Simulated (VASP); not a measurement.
Method: PBE GGA, VASP's PBE PAW potentials (set 64) (plane waves; VASP).

The input files of a VASP run:

File POSCAR:
```
Ti24O47
1
    9.3112496639     0.0000000000     0.0000000000
    0.0000000000     9.3112496639     0.0000000000
    0.0000000000     0.0000000000     8.9060270283
Ti O
24 47
Direct
  0.0000000000   0.0000000000   0.0000000000
  0.2500000000   0.2500000000   0.1666670000
  0.0000000000   0.0000000000   0.3333330000
  0.2500000000   0.2500000000   0.5000000000
  0.0000000000   0.0000000000   0.6666670000
  0.2500000000   0.2500000000   0.8333330000
  0.0000000000   0.5000000000   0.0000000000
  0.2500000000   0.7500000000   0.1666670000
  0.0000000000   0.5000000000   0.3333330000
  0.2484530000   0.7457840000   0.4986740000
  0.0000000000   0.5000000000   0.6666670000
  0.2500000000   0.7500000000   0.8333330000
  0.5000000000   0.0000000000   0.0000000000
  0.7500000000   0.2500000000   0.1666670000
  0.5000000000   0.0000000000   0.3333330000
  0.7500000000   0.2500000000   0.5000000000
  0.5000000000   0.0000000000   0.6666670000
  0.7500000000   0.2500000000   0.8333330000
  0.5000000000   0.5000000000   0.0000000000
  0.7500000000   0.7500000000   0.1666670000
  0.4987780000   0.4958590000   0.3303860000
  0.7500000000   0.7500000000   0.5000000000
  0.4960830000   0.5012600000   0.6669710000
  0.7500000000   0.7500000000   0.8333330000
  0.1525000000   0.1525000000   0.0000000000
  0.4025000000   0.0975000000   0.1666670000
  0.0975000000   0.4025000000   0.1666670000
  0.3475000000   0.3475000000   0.0000000000
  0.1525000000   0.1525000000   0.3333330000
  0.4025000000   0.0975000000   0.5000000000
  0.0975000000   0.4025000000   0.5000000000
  0.3429030000   0.3498600000   0.3335840000
  0.1525000000   0.1525000000   0.6666670000
  0.4025000000   0.0975000000   0.8333330000
  0.0975000000   0.4025000000   0.8333330000
  0.3477950000   0.3434330000   0.6624460000
  0.1525000000   0.6525000000   0.0000000000
  0.3975500000   0.5978570000   0.1688550000
  0.0975000000   0.9025000000   0.1666670000
  0.3475000000   0.8475000000   0.0000000000
  0.1567010000   0.6563370000   0.3291730000
  0.0975000000   0.9025000000   0.5000000000
  0.3452590000   0.8512620000   0.3285000000
  0.1555110000   0.6543020000   0.6673940000
  0.3988490000   0.5929250000   0.8290650000
  0.0975000000   0.9025000000   0.8333330000
  0.3459160000   0.8432140000   0.6720920000
  0.6525000000   0.1525000000   0.0000000000
  0.9025000000   0.0975000000   0.1666670000
  0.5975000000   0.4025000000   0.1666670000
  0.8475000000   0.3475000000   0.0000000000
  0.6525000000   0.1525000000   0.3333330000
  0.9025000000   0.0975000000   0.5000000000
  0.5987060000   0.3975200000   0.4955950000
  0.8475000000   0.3475000000   0.3333330000
  0.6525000000   0.1525000000   0.6666670000
  0.9025000000   0.0975000000   0.8333330000
  0.5975000000   0.4025000000   0.8333330000
  0.8475000000   0.3475000000   0.6666670000
  0.6525000000   0.6525000000   0.0000000000
  0.9025000000   0.5975000000   0.1666670000
  0.5975000000   0.9025000000   0.1666670000
  0.8475000000   0.8475000000   0.0000000000
  0.6558300000   0.6496870000   0.3346860000
  0.9025000000   0.5975000000   0.5000000000
  0.5975000000   0.9025000000   0.5000000000
  0.8475000000   0.8475000000   0.3333330000
  0.6501260000   0.6558120000   0.6707290000
  0.9025000000   0.5975000000   0.8333330000
  0.5975000000   0.9025000000   0.8333330000
  0.8475000000   0.8475000000   0.6666670000
```

**KPOINTS**
```
Automatic mesh
0
G
 1 1 1
0 0 0
```

**INCAR**
```
SYSTEM = Ti24O47
PREC = Normal; ENCUT = 400; LREAL = Auto
LASPH = .TRUE.; ISYM = 0; NELECT = 379.0
EDIFF = 1E-5; NELM = 100; NELMIN = 4
ALGO = Fast; LMAXMIX = 4
ISMEAR = 0; SIGMA = 0.05
GGA = PE
ISPIN = 2; MAGMOM = 71*0.0423; NUPDOWN = 3
IBRION = 2; NSW = 60; ISIF = 2
EDIFFG = -0.03
LWAVE = .FALSE.; LCHARG = .FALSE.; LORBIT = 10
```

POTCAR, in this order: Ti O (PBE.64 set). Program: vasp_gam.

The cell is charged, with a uniform compensating background. The supercell is sampled at Γ alone, which is coarse: total energies, pressure and levels can be off, energies of defects by several tenths of an eV. NUPDOWN holds the cell moment at 3 μB, a high-spin state that needn't be the lowest.

**Question.** Predict the energy per atom (σ→0) after the relaxation.

**Answer.** 
```
Quantity                       Result
---------------------  --------------
energy per atom (σ→0)  -8.758 eV/atom
```

OSZICAR:
```
...
       N       E                     dE             d eps       ncg     rms          rms(c)
DAV:   1    -0.621790359459E+03    0.56157E-03   -0.50529E-01   916   0.173E+00    0.154E-01
RMM:   2    -0.621791334088E+03   -0.97463E-03   -0.12351E-02   924   0.321E-01    0.184E-01
RMM:   3    -0.621791568218E+03   -0.23413E-03   -0.29976E-03   998   0.138E-01    0.946E-02
RMM:   4    -0.621791520310E+03    0.47909E-04   -0.52642E-04   986   0.608E-02    0.873E-02
RMM:   5    -0.621791485120E+03    0.35190E-04   -0.22585E-04   945   0.421E-02    0.388E-02
RMM:   6    -0.621791483854E+03    0.12658E-05   -0.70297E-05   863   0.226E-02
  26 F= -.62179148E+03 E0= -.62179117E+03  d E =-.566086E-03  mag=     3.0000
```

The cell is a supercell with a defect, built from TiO2 (rutile): vac_O, charge -1.
